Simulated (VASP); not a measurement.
VASP runs on TiO2 (space group Pbca) share one base input (PBEsol GGA, plane waves, VASP's PBE PAW potentials (set 64)) and change the settings named in each case.

POSCAR:
```
TiO2
1
    5.0327500000     0.0000000000     0.0000000000
    0.0000000000     8.9864110000     0.0000000000
    0.0000000000     0.0000000000     5.3357440000
Ti O
8 16
Direct
  0.1379100000   0.3710300000   0.4025800000
  0.8620900000   0.6289700000   0.5974200000
  0.3620900000   0.6289700000   0.9025800000
  0.6379100000   0.3710300000   0.0974200000
  0.6379100000   0.1289700000   0.5974200000
  0.3620900000   0.8710300000   0.4025800000
  0.8620900000   0.8710300000   0.0974200000
  0.1379100000   0.1289700000   0.9025800000
  0.4647100000   0.2697100000   0.3899900000
  0.5352900000   0.7302900000   0.6100100000
  0.0352900000   0.7302900000   0.8899900000
  0.9647100000   0.2697100000   0.1100100000
  0.9647100000   0.2302900000   0.6100100000
  0.0352900000   0.7697100000   0.3899900000
  0.5352900000   0.7697100000   0.1100100000
  0.4647100000   0.2302900000   0.8899900000
  0.8166300000   0.0104800000   0.8511900000
  0.1833700000   0.9895200000   0.1488100000
  0.6833700000   0.9895200000   0.3511900000
  0.3166300000   0.0104800000   0.6488100000
  0.3166300000   0.4895200000   0.1488100000
  0.6833700000   0.5104800000   0.8511900000
  0.1833700000   0.5104800000   0.6488100000
  0.8166300000   0.4895200000   0.3511900000
```

### KPOINTS
```
Automatic mesh
0
Gamma
5 3 5
0 0 0
```

**INCAR**
```
# general
SYSTEM  = TiO2
PREC    = Accurate
ENCUT   = 400
LREAL   = Auto   # projection in real space or not
LASPH   = T

# electronic loop
EDIFF   = 1E-6   # SCF stop (eV)
NELM    = 100   # most electronic steps
ALGO    = Normal
LMAXMIX = 4

# smearing
ISMEAR  = 0
SIGMA   = 0.01   # width (eV)

# functional
GGA     = PS   # PBEsol

# ions
ISIF    = 2   # forces and stress, cell fixed

# output
LWAVE   = F
LCHARG  = F
```

POTCAR, in this order: Ti_sv O (PBE.64 set). Program: vasp_std.

| change | E(σ→0) (eV/atom) | pressure (GPa) | largest force (eV/Å) | −TS (eV) |
|---|---|---|---|---|
| base run | -9.3418 | 8.75 | 0.457 | 0.0000 |
| EDIFF = 1E-09, ENCUT = 560, KPOINTS 7×5×7 Γ-centred mesh | -9.3334 | ___ | ___ | 0.0000 |
| EDIFF = 1E-03, ENCUT = 200, ISMEAR = 1, SIGMA = 0.2, KPOINTS 8×8×8 Γ-centred mesh | -9.6521 | -204.33 | 1.375 | 0.0129 |
| ENCUT = 200, GGA removed, ISMEAR = 1, SIGMA = 0.5, KPOINTS 2×2×2 Γ-centred mesh, POTCAR Ti_sv O (LDA.64 set) | -10.1313 | -207.59 | 1.367 | 0.2223 |
| ENCUT = 240, KPOINTS 1×1×1 Γ-centred mesh | -9.5243 | -102.74 | 0.721 | 0.0000 |
| ENCUT = 200, ISMEAR = -1, SIGMA = 0.5, KPOINTS 4×4×4 Γ-centred mesh | -9.6468 | -202.26 | 1.446 | -2.0360 |
| ENCUT = 280, KPOINTS 4×4×4 Γ-centred mesh | -9.4312 | -52.40 | 0.539 | 0.0000 |

**Question.** What belongs in the gaps?

**Answer.** 
- EDIFF = 1E-09, ENCUT = 560, KPOINTS 7×5×7 Γ-centred mesh, pressure (GPa): 15.63
- EDIFF = 1E-09, ENCUT = 560, KPOINTS 7×5×7 Γ-centred mesh, largest force (eV/Å): 0.469

Energies of different potentials or functionals have different zeros.  At 400 eV the pressure carries a Pulay error, and the large negative pressures at 200 to 280 eV are mostly this artefact of the small basis, not a real tension of the crystal.

Left out are runs that ran out of time, are held back, or changed the cell or the kind of run, fixed moments of cells without a moment, rows past the twelfth, gaps on odd meshes, pressures of charged cells and columns that move by less than the noise.

The structure comes from a computed database's TiO2 entry (brookite). The cell was not relaxed at this level, forces remain on its atoms, its lattice was scaled by up to 2.5 %.
